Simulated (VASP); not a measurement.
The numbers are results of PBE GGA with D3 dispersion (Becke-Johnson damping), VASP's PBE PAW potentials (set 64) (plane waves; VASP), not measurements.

Input for VASP

KPOINTS:
```
Automatic mesh
0
Gamma
12 12 1
0 0 0
```

### POSCAR
```
Bi2Te3, 1 layers
1
    4.3800000000     0.0000000000     0.0000000000
   -2.1900000000     3.7931910000     0.0000000000
    0.0000000000     0.0000000000    23.5208670000
Bi Te
2 3
Direct
  0.3333330000   0.6666670000   0.4135800000
  0.0000000000   0.0000000000   0.5864200000
  0.0000000000   0.0000000000   0.3401240000
  0.6666670000   0.3333330000   0.5000000000
  0.3333330000   0.6666670000   0.6598760000
```

INCAR:
```
SYSTEM = Bi2Te3, 1 layers
PREC = Normal
ENCUT = 400
EDIFF = 1E-5
NELM = 100
ALGO = Normal
LREAL = .FALSE.
LASPH = .TRUE.
ISMEAR = 0
SIGMA = 0.05
GGA = PE
IVDW = 12
LMAXMIX = 4
LWAVE = .TRUE.
LCHARG = .FALSE.
NELMIN = 4
SYMPREC = 1E-4
IBRION = 2
ISIF = 4
NSW = 60
EDIFFG = -0.03
```

POTCAR, in this order: Bi_d Te (PBE.64 set). Program: vasp_std.

Output of the run:

OSZICAR:
```
       N       E                     dE             d eps       ncg     rms          rms(c)
DAV:   1     0.344123699747E+03    0.34412E+03   -0.18698E+04  1392   0.115E+03
DAV:   2     0.136575170126E+02   -0.33047E+03   -0.32495E+03  1340   0.303E+02
DAV:   3    -0.172554663418E+02   -0.30913E+02   -0.30207E+02  1272   0.110E+02
DAV:   4    -0.186200646990E+02   -0.13646E+01   -0.13561E+01  1396   0.242E+01
DAV:   5    -0.186652451636E+02   -0.45180E-01   -0.45115E-01  1504   0.430E+00    0.647E+00
DAV:   6    -0.183317648813E+02    0.33348E+00   -0.80548E-01  1200   0.569E+00    0.503E+00
DAV:   7    -0.183385377902E+02   -0.67729E-02   -0.40915E-01  1492   0.283E+00    0.136E+00
DAV:   8    -0.183418167707E+02   -0.32790E-02   -0.48539E-02  1212   0.117E+00    0.730E-01
DAV:   9    -0.183395354940E+02    0.22813E-02   -0.10203E-02  1356   0.604E-01    0.464E-01
DAV:  10    -0.183400862654E+02   -0.55077E-03   -0.48428E-03  1244   0.431E-01    0.173E-01
DAV:  11    -0.183399790397E+02    0.10723E-03   -0.70753E-04  1392   0.171E-01    0.954E-02
DAV:  12    -0.183399889614E+02   -0.99217E-05   -0.12758E-04  1176   0.570E-02    0.762E-02
DAV:  13    -0.183400171197E+02   -0.28158E-04   -0.86854E-05  1196   0.384E-02    0.490E-02
DAV:  14    -0.183400212750E+02   -0.41553E-05   -0.12536E-05   864   0.201E-02
   1 F= -.20110070E+02 E0= -.20110070E+02  d E =-.201101E+02
       N       E                     dE             d eps       ncg     rms          rms(c)
DAV:   1    -0.183421066579E+02   -0.20895E-02   -0.14267E-01  1100   0.228E+00    0.318E-01
DAV:   2    -0.183403233186E+02    0.17833E-02   -0.71112E-03  1248   0.800E-01    0.169E-01
DAV:   3    -0.183396324712E+02    0.69085E-03   -0.10612E-03  1520   0.218E-01    0.102E-01
DAV:   4    -0.183393220686E+02    0.31040E-03   -0.34858E-04  1308   0.194E-01    0.260E-02
DAV:   5    -0.183393081715E+02    0.13897E-04   -0.18381E-04  1444   0.111E-01    0.176E-02
DAV:   6    -0.183393120769E+02   -0.39054E-05   -0.15790E-05   684   0.485E-02
   2 F= -.20111161E+02 E0= -.20111161E+02  d E =-.109042E-02
       N       E                     dE             d eps       ncg     rms          rms(c)
DAV:   1    -0.183482277747E+02   -0.89196E-02   -0.59879E-01  1076   0.469E+00    0.646E-01
DAV:   2    -0.183406087596E+02    0.76190E-02   -0.29936E-02  1240   0.160E+00    0.351E-01
DAV:   3    -0.183377925638E+02    0.28162E-02   -0.44239E-03  1472   0.399E-01    0.212E-01
DAV:   4    -0.183364820441E+02    0.13105E-02   -0.15948E-03  1668   0.321E-01    0.557E-02
DAV:   5    -0.183363789194E+02    0.10312E-03   -0.55931E-04  1352   0.200E-01    0.372E-02
DAV:   6    -0.183363869626E+02   -0.80432E-05   -0.77020E-05  1184   0.837E-02
   3 F= -.20111900E+02 E0= -.20111900E+02  d E =-.182984E-02
       N       E                     dE             d eps       ncg     rms          rms(c)
DAV:   1    -0.183361495557E+02    0.22936E-03   -0.53351E-03  1100   0.446E-01    0.587E-02
DAV:   2    -0.183360837028E+02    0.65853E-04   -0.28204E-04  1356   0.183E-01    0.338E-02
DAV:   3    -0.183360635748E+02    0.20128E-04   -0.37161E-05   988   0.520E-02    0.208E-02
DAV:   4    -0.183360638849E+02   -0.31009E-06   -0.15902E-05   744   0.452E-02
   4 F= -.20111925E+02 E0= -.20111925E+02  d E =-.185410E-02
       N       E                     dE             d eps       ncg     rms          rms(c)
DAV:   1    -0.183357142611E+02    0.34931E-03   -0.21085E-02  1068   0.887E-01    0.119E-01
DAV:   2    -0.183354409982E+02    0.27326E-03   -0.10129E-03  1264   0.331E-01    0.660E-02
DAV:   3    -0.183353394149E+02    0.10158E-03   -0.14929E-04  1220   0.100E-01    0.391E-02
DAV:   4    -0.183352969315E+02    0.42483E-04   -0.52944E-05  1252   0.791E-02    0.109E-02
DAV:   5    -0.183353003824E+02   -0.34509E-05   -0.36895E-05   844   0.473E-02
   5 F= -.20111854E+02 E0= -.20111854E+02  d E =-.178372E-02
       N       E                     dE             d eps       ncg     rms          rms(c)
DAV:   1    -0.183362500329E+02   -0.95310E-03   -0.14949E-02  1072   0.748E-01    0.101E-01
DAV:   2    -0.183360684683E+02    0.18156E-03   -0.72198E-04  1320   0.278E-01    0.553E-02
DAV:   3    -0.183360054612E+02    0.63007E-04   -0.11414E-04  1420   0.938E-02    0.330E-02
DAV:   4    -0.183359840624E+02    0.21399E-04   -0.32664E-05   996   0.787E-02    0.904E-03
DAV:   5    -0.183359863641E+02   -0.23016E-05   -0.29564E-05   844   0.446E-02
   6 F= -.20111964E+02 E0= -.20111964E+02  d E =-.189397E-02
       N       E                     dE             d eps       ncg     rms          rms(c)
DAV:   1    -0.183359597584E+02    0.24304E-04   -0.16256E-02  1064   0.731E-01    0.564E-02
DAV:   2    -0.183359287978E+02    0.30961E-04   -0.92606E-04  1612   0.278E-01    0.385E-02
DAV:   3    -0.183358996192E+02    0.29179E-04   -0.63900E-05  1244   0.710E-02    0.199E-02
DAV:   4    -0.183358886002E+02    0.11019E-04   -0.23193E-05   856   0.508E-02    0.725E-03
DAV:   5    -0.183358886090E+02   -0.88630E-08   -0.11979E-05   596   0.294E-02
   7 F= -.20112128E+02 E0= -.20112128E+02  d E =-.163083E-03
```

### OUTCAR
```
------------------------ aborting loop because EDIFF is reached ----------------------------------------
 Edisp (eV)   -1.77624
  FORCE on cell =-STRESS in cart. coord.  units (eV):
  Direction    XX          YY          ZZ          XY          YZ          ZX
  --------------------------------------------------------------------------------------
  Total      -0.28287    -0.28287    -0.30539     0.00000     0.00000     0.00000
  in kB      -1.15974    -1.15974    -1.25207     0.00000     0.00000     0.00000
  external pressure =       -1.19 kB  Pullay stress =        0.00 kB
  volume of cell :      390.78
      direct lattice vectors                 reciprocal lattice vectors
     4.360382149  0.000000000 -0.000000000     0.229337697  0.132408190  0.000000000
    -2.180191075  3.776201455  0.000000000    -0.000000000  0.264816380  0.000000000
    -0.000000000 -0.000000000 23.732989108     0.000000000 -0.000000000  0.042135443
 POSITION                                       TOTAL-FORCE (eV/Angst)
 -----------------------------------------------------------------------------------
     -0.00000      2.51747      9.81401        -0.000000     -0.000000      0.016197
     -2.18019      3.77620     13.91898         0.000000      0.000000     -0.016197
     -0.00000     -0.00000      8.07477        -0.000000     -0.000000      0.019872
      2.18019      1.25873     11.86649        -0.000000      0.000000     -0.000000
     -0.00000      2.51747     15.65822         0.000000      0.000000     -0.019872
 -----------------------------------------------------------------------------------
    total drift:                                0.002321     -0.001340      0.000689
  FREE ENERGIE OF THE ION-ELECTRON SYSTEM (eV)
  ---------------------------------------------------
  free  energy   TOTEN  =       -20.1121275151 eV

  energy  without entropy=      -20.1121275151  energy(sigma->0) =      -20.11212752

 reached required accuracy - stopping structural energy minimisation
```
(Selected blocks of OUTCAR.)

File CONTCAR:
```
Bi2Te3, 1 layers
   1.00000000000000
     4.3603821491071937    0.0000000000000000   -0.0000000000000000
    -2.1801910745535968    3.7762014546162899    0.0000000000000000
    -0.0000000000000000   -0.0000000000000002   23.7329891077010089
  Bi              Te
     2     3
Direct
     0.3333330000000032    0.6666669999999968    0.4135175391468007
     0.0000000000000000    1.0000000000000000    0.5864824608531993
     0.0000000000000000    0.0000000000000000    0.3402341656900691
     0.6666669999999968    0.3333330000000032    0.5000000000000000
     0.3333330000000032    0.6666669999999968    0.6597658343099309
```

### OUTCAR
```
 val. band max:       -0.6432158418   @ k =   0.1667   0.0833   0.0000

 cond. band min:       0.4145425569   @ k =   0.0000   0.0000   0.0000


 Fermi energy:        -0.4174949232

 k-point     1 :       0.0000    0.0000    0.0000
  band No.  band energies     occupation
      1     -23.2800      2.00000
      2     -23.2800      2.00000
      3     -23.2788      2.00000
      4     -23.2788      2.00000
      5     -23.2691      2.00000
      6     -23.2677      2.00000
      7     -23.2658      2.00000
      8     -23.2658      2.00000
      9     -23.2645      2.00000
     10     -23.2645      2.00000
     11     -13.2957      2.00000
     12     -12.7925      2.00000
     13     -11.1140      2.00000
     14      -9.2798      2.00000
     15      -8.1192      2.00000
     16      -2.3779      2.00000
     17      -1.7164      2.00000
     18      -1.7164      2.00000
     19      -1.4471      2.00000
     20      -1.4471      2.00000
     21      -1.4388      2.00000
     22      -1.0788      2.00000
     23      -0.9070      2.00000
     24      -0.9070      2.00000
     25       0.4145      0.00000
     26       0.9830      0.00000
     27       0.9830      0.00000
     28       1.8004      0.00000

 k-point     2 :       0.0833   -0.0000    0.0000
  band No.  band energies     occupation
      1     -23.2805      2.00000
      2     -23.2792      2.00000
      3     -23.2792      2.00000
      4     -23.2779      2.00000
      5     -23.2686      2.00000
      6     -23.2673      2.00000
      7     -23.2662      2.00000
      8     -23.2659      2.00000
      9     -23.2649      2.00000
     10     -23.2644      2.00000
     11     -13.2351      2.00000
     12     -12.7358      2.00000
     13     -11.0773      2.00000
     14      -9.2967      2.00000
     15      -8.2098      2.00000
     16      -2.5757      2.00000
     17      -2.1913      2.00000
     18      -1.9169      2.00000
     19      -1.9154      2.00000
     20      -1.5385      2.00000
...
```

Unless said otherwise, spin-orbit coupling is left out, though it shifts the bands of the heavy elements here.

The cell is a sheet with vacuum, built from Bi2Te3 (tetradymite).
